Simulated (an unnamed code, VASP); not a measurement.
# Ga12Ge13O44 (amorphous 32Ga2O3-68GeO2 (mol %)): VASP beside the unnamed code, part 4 of 4

Wanted: the spread between two codes on one cell, functional and k mesh. Of the first pair: The cell is taken from a series of runs on this material, whose earlier steps may have relaxed, scaled, displaced or heated it; both programs get it as it stands.

VASP 6.6.1 and the unnamed code.

So far. Step 2 (VASP: single point, revPBE, pair 1): The run ends at a pressure of -0.38 GPa, with forces up to 0.12 eV/Å. Step 6 (VASP: single point, revPBE, start cell, pair 2): The run ends at a pressure of -4.02 GPa, with forces up to 0.39 eV/Å.

**9. VASP: single point, revPBE, start cell, pair 3**

Level of this step: revPBE; plane waves and PAW (Ga_d, Ge_d, O) (VASP).

The same cell, functional, mesh and smearing now go to VASP, with its own data sets.

The input, INCAR:

```
SYSTEM = Ga12Ge13O44
PREC = Accurate
ENCUT = 520
EDIFF = 1E-06
NELM = 120
ISMEAR = 0
SIGMA = 0.05
LREAL = Auto
ALGO = Normal
GGA = RE
NBANDS = 352
LORBIT = 11
LWAVE = .FALSE.
LCHARG = .FALSE.
ISIF = 2
LASPH = .TRUE.
GGA_COMPAT = .FALSE.
EFERMI = MIDGAP
NCORE = 2
```

The input, POSCAR:

```
Ga12Ge13O44
1.0
    9.4089600000      0.1464800000     -0.2509700000
    0.1464800000      9.6808500000      0.0309900000
   -0.2509700000      0.0309900000      9.1013700000
Ga Ge O
12 13 44
Direct
    0.8870740830      0.9040963643      0.5756727873
    0.2958590121      0.6545843035      0.7108782709
    0.6426994265      0.0830034779      0.7167850551
    0.5865859772      0.3709664337      0.8036943046
    0.0448749726      0.7980829558      0.8811013816
    0.9492011698      0.5768593452      0.6283388266
    0.1217354116      0.1218700486      0.6409337477
    0.3159044357      0.2522275556      0.8147527245
    0.0080791807      0.1167166532      0.3646385745
    0.9235392387      0.3286275422      0.8107786493
    0.7800147995      0.3244625074      0.1281241419
    0.7597815854      0.3101733303      0.4796937289
    0.5910568804      0.5594349223      0.5394133693
    0.3239628666      0.6030101875      0.3031541048
    0.6257905838      0.7633243313      0.7552708265
    0.8162278540      0.6001446786      0.3074647246
    0.3377903149      0.9235242718      0.8751380526
    0.2083207856      0.3904255263      0.5238533298
    0.2826128854      0.8755616435      0.4492393673
    0.7673093971      0.9108100672      0.2255205134
    0.5240092631      0.0677174903      0.3801309077
    0.8480837155      0.5899148517      0.9614554851
    0.4332261907      0.3914778057      0.0743179192
    0.2712520296      0.1166724360      0.1509729242
    0.9094164204      0.0785774089      0.9613608858
    0.5880632985      0.3220287569      0.1467698352
    0.9531913212      0.6200960213      0.4298150334
    0.9710027747      0.7100162951      0.0260168701
    0.6016830780      0.3943378332      0.6079396698
    0.4585837612      0.6347782848      0.4302450057
    0.4584366349      0.9278122350      0.4658640338
    0.0949154523      0.2613021629      0.4830507030
    0.7134729743      0.9113062279      0.6734940929
    0.2843314274      0.0614275715      0.7608914941
    0.1621387187      0.5339235954      0.6361949533
    0.0994562918      0.0957241107      0.1884764662
    0.8413019851      0.2417620063      0.3131450929
    0.0427452425      0.9833020526      0.8886415169
    0.7439574286      0.4164048454      0.9123029401
    0.3399803709      0.9781762694      0.0555642932
    0.4194154525      0.4258957569      0.8851592877
    0.6176625817      0.0130778871      0.2361962534
    0.5106167569      0.8939805998      0.8264849170
    0.7026678192      0.6989214702      0.9170475397
    0.8086278659      0.1504451449      0.8072058427
    0.2362270058      0.4593658949      0.3531831079
    0.2554055600      0.8065514602      0.6126005320
    0.1078154447      0.2555585498      0.7868088741
    0.7218950458      0.6636508729      0.6147873847
    0.5282152321      0.1933396004      0.8175334683
    0.3792502755      0.5513627061      0.1351328109
    0.6958199348      0.4895958355      0.3863327558
    0.4905683607      0.6336509520      0.7086714526
    0.2458978638      0.7642670022      0.8785631561
    0.1720339620      0.0172340508      0.4601550404
    0.8937624890      0.9334145111      0.3657890028
    0.8109622768      0.9666177342      0.0557906907
    0.9441358275      0.0780678865      0.5756529451
    0.3019638559      0.2630420917      0.0386350840
    0.8795111404      0.3881953328      0.6165995600
    0.9723950323      0.7655738317      0.6891947969
    0.2449238545      0.7661465324      0.2992544703
    0.8475730433      0.5068807901      0.1455503041
    0.3822358921      0.1629710069      0.3004909448
    0.9276429701      0.2464991015      0.0257512384
    0.7187688522      0.7414325130      0.2393609342
    0.9646314793      0.5199299486      0.8337185427
    0.3412045514      0.3092444268      0.6250870607
    0.6357502380      0.1487991752      0.5121913460
```

The input, KPOINTS:

```
Automatic mesh
0
Gamma
1 1 1
0 0 0
```

Potentials, in the order of the species: Ga_d, Ge_d and O (PBE family, release 64).

Started as:

```console
$ mpirun -np 8 vasp_gam
```

Numbers of over 12 decimals in the logs are rounded to 6 here.

Log:

```text
[... set-up lines as in an earlier step ...]
 entering main loop
       N       E                     dE             d eps       ncg     rms          rms(c)
DAV:   1     0.194960927430E+05    0.19496E+05   -0.20008E+05   776   0.448E+03
DAV:   2     0.459378741124E+04   -0.14902E+05   -0.13966E+05   704   0.121E+03
DAV:   3     0.288500702679E+03   -0.43053E+04   -0.40659E+04   864   0.420E+02
DAV:   4    -0.392499268367E+03   -0.68100E+03   -0.66127E+03   816   0.182E+02
[...]
DAV:  19    -0.393219807414E+03   -0.22711E-05   -0.18522E-05   904   0.323E-02    0.647E-03
DAV:  20    -0.393219807656E+03   -0.24207E-06   -0.16199E-05   832   0.182E-02    0.323E-03
DAV:  21    -0.393219807397E+03    0.25834E-06   -0.31297E-06   568   0.123E-02
   1 F= -.39321981E+03 E0= -.39321981E+03  d E =0.000000E+00
```

From OUTCAR (step 9):

```text
 POSITION                                       TOTAL-FORCE (eV/Angst)
 -----------------------------------------------------------------------------------
      8.33440      8.90020      5.04480        -0.185726     -0.530058     -0.310995
      2.70120      6.40230      6.41600        -0.015036     -1.035046      0.793114
      5.87940      0.91990      6.36500        -0.386430     -0.253382     -0.168494
      5.37180      3.70210      7.17900         0.150296      0.343147     -0.091274
      0.31800      7.76000      8.03270         0.307555     -0.234487     -0.139640
      8.85780      5.74300      5.49840        -0.107871     -0.011062      0.053499
      1.00240      1.21750      5.80660         0.405286     -0.444466      0.188026
      2.80480      2.51330      7.34390         0.016899      0.074641      0.627663
      0.00160      1.14240      3.32030        -0.459869      0.082471     -0.294332
      8.53420      3.34180      7.15760        -0.064376     -0.357402      0.350966
      7.35450      3.25930      0.98040        -0.041946     -0.287596      0.035337
      7.07380      3.12890      4.18480        -0.321109     -0.545425      0.027946
      5.50780      5.51910      4.77840        -0.239999     -0.045902     -0.143528
      3.06040      5.89450      2.69650        -0.412343      0.228534     -0.513107
[...]
-----------------------------------------------------------------------------------
    total drift:                                0.011934      0.009188     -0.032394

  FREE ENERGIE OF THE ION-ELECTRON SYSTEM (eV)
  ---------------------------------------------------
  free  energy   TOTEN  =      -393.2198073975 eV

  energy  without entropy=     -393.2198073975  energy(sigma->0) =     -393.21980740

[... 1 part as in an earlier step ...]

[... 1 further part left out ...]
```

The run ends at a pressure of 18.55 GPa, with forces up to 1.7 eV/Å.

**10. Differences**

Forces on 10 of the 69 atoms, those with the largest forces and the largest differences (eV/Å; atoms numbered as in POSCAR):

```tsv
atom	unnamed code x, y, z	VASP x, y, z
Ge15	-0.128, 0.383, -0.409	-0.116, 0.416, -0.283
O27	1.430, 0.418, 0.233	1.338, 0.400, 0.148
O28	0.459, 0.433, 1.589	0.425, 0.407, 1.559
O31	0.690, -0.876, 0.806	0.648, -0.809, 0.740
O32	-0.785, -0.212, -0.604	-0.702, -0.076, -0.595
O41	-0.624, 1.043, -0.868	-0.614, 1.061, -0.790
O49	1.444, 0.382, -0.136	1.379, 0.344, -0.155
O55	-0.288, 0.663, -0.096	-0.193, 0.549, -0.129
O62	-0.927, 0.679, -0.962	-0.876, 0.643, -0.904
O68	1.416, -0.480, -0.117	1.339, -0.418, -0.184
```

The forces differ by 48 meV/Å r.m.s., which is 9.6 % of the r.m.s. force of 0.499 eV/Å (both taken over all components).

**11. Summary of results**

```json
{"r.m.s. force difference (single point, revPBE, pair 1)": "33 meV/Å", "r.m.s. force difference (single point, revPBE, start cell, pair 2)": "28 meV/Å", "r.m.s. force difference (single point, revPBE, start cell, pair 3)": "9.6 % of the r.m.s. force"}
```

What this shows: The r.m.s. force difference is 9.6 % of the r.m.s. force (single point, revPBE, start cell, pair 3), beyond the 3 % picked in this series as the mark of a large difference. What causes the difference of the single point, revPBE, pair 1 pair stays open here. What causes the difference of the single point, revPBE, start cell, pair 2 pair stays open here. What causes the difference of the single point, revPBE, start cell, pair 3 pair stays open here. 2 further pairs of this series are not shown here. How closely two codes agree says nothing of how well the functional describes the real material.

[Lines on the potential files, build, host, timing and source positions are cut from VASP's logs without a mark.]

[Logs are printed without paths, hosts, clocks, repeated set-up lines and the standing remarks that a program may print on its own settings, such as how far it seeks lower states.]

[Hosts, paths, dates, database ids (printed as entryN), source tags and the programs' standing remarks are cut or masked in the printed files.]

[VASP runs that did not converge can be left out without a line of their own.]
